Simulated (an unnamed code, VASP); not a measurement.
MoSeS in VASP and in the unnamed code

The input POSCAR:

```
MoSeS
1.0
    3.2356011325      0.0000000000      0.0000000000
   -1.6178005663      2.8021127773      0.0000000000
    0.0000000000      0.0000000000     24.5200000000
S Mo Se
1 1 1
Direct
    0.0000000000      0.0000000000      0.5534776713
    0.3333333333      0.6666666667      0.6147975939
    0.0000000000      0.0000000000      0.6835215252
```

INCAR.step1

```
SYSTEM = MoSeS
  PREC = Accurate
  ENCUT = 520
  EDIFF = 1E-5
  ISMEAR = 0
  SIGMA = 0.04
  LREAL = .False.
  LASPH = .True.
  NELM = 100
  ALGO = Normal
  ISIF = 2
  LWAVE = .True.
  LDIPOL = .True.
  IDIPOL = 3
  DIPOL = 0.5 0.5 0.617
  NBANDS = 20
  GGA = PE
```

File INCAR.step2:

```
SYSTEM = MoSeS
  PREC = Accurate
  ENCUT = 520
  EDIFF = 1E-6
  ISMEAR = 0
  SIGMA = 0.04
  LREAL = .False.
  LASPH = .True.
  NELM = 100
  ALGO = Normal
  ISIF = 2
  LWAVE = .False.
  LCHARG = .True.
  LDIPOL = .True.
  IDIPOL = 3
  DIPOL = 0.5 0.5 0.617
  GGA = PE
  LHFCALC = .True.
  HFSCREEN = 0.2079
  PRECFOCK = Normal
  LELF = .True.
  LVHAR = .True.
  LVACPOTAV = .True.
  NBANDS = 20
  ISTART = 1
```

File KPOINTS:

```
regular mesh
0
Gamma
  6 6 1
  0 0 0
```

Input for the unnamed code:

```yaml
crystal:
  lattice:
    - [3.2356011325, 0.0, 0.0]
    - [-1.6178005663, 2.8021127773, 0.0]
    - [0.0, 0.0, 24.52]
  atoms:
    - { symbol: S, position: [0.0, 0.0, 0.5534776713] }
    - { symbol: Mo, position: [0.3333333333, 0.6666666667, 0.6147975939] }
    - { symbol: Se, position: [0.0, 0.0, 0.6835215252] }
basis:
  ecutwfc: 420
kpoints:
  mp_grid: { grid: [6, 6, 1] }
hamiltonian:
  xc: hse06
  pseudopotentials: { kind: paw, paw: { folder: soft_1 } }
scf:
  occupations: { method: gaussian, width: 0.04 }
  n_extra_bands: 7
  max_iter: 160
output:
  eigenvalues: true
  write_density: true
  write_potential: true
  elf: true
  volumetric_format: npy
efield:
  axis: 3
  dipole_correction: true
```

Alike in both runs: task single point; functional HSE06; k mesh 6 × 6 × 1; occupations gaussian, width 0.04 eV; no spin polarisation.

```csv
,VASP,unnamed code
version,VASP 6.6.1,unnamed code
potentials or method,"VASP PAW PBE potentials, release 64 (S, Mo_sv, Se)","scalar-relativistic, plane waves, PAW"
plane-wave cutoff (eV),520,420
valence electrons in the cell,26,36
```

```tsv
	VASP	unnamed code	unnamed code less VASP
gap on the k mesh at the Fermi level (eV)	2.01	2.00	-0.007
least direct gap on the mesh (eV)	2.03	2.03	0.000
```

The two sets of potentials don't hold the same shells in valence. The unnamed code warned: «xc_potential_rough_in_thin_density».

Cost of the runs:

- unnamed code: 26 s of wall time on 2 threads of an AMD EPYC 9R45 (Zen 5), started by `dft run input.yaml --threads 2 --pin off --max-ram 5120MiB --backend cpu --events-out ev --progress --plain --runs-dir out`.

Each time is that of a single run on a shared host, so it is rough. A run may also have computed things that aren't shown. The unnamed code was a development build.
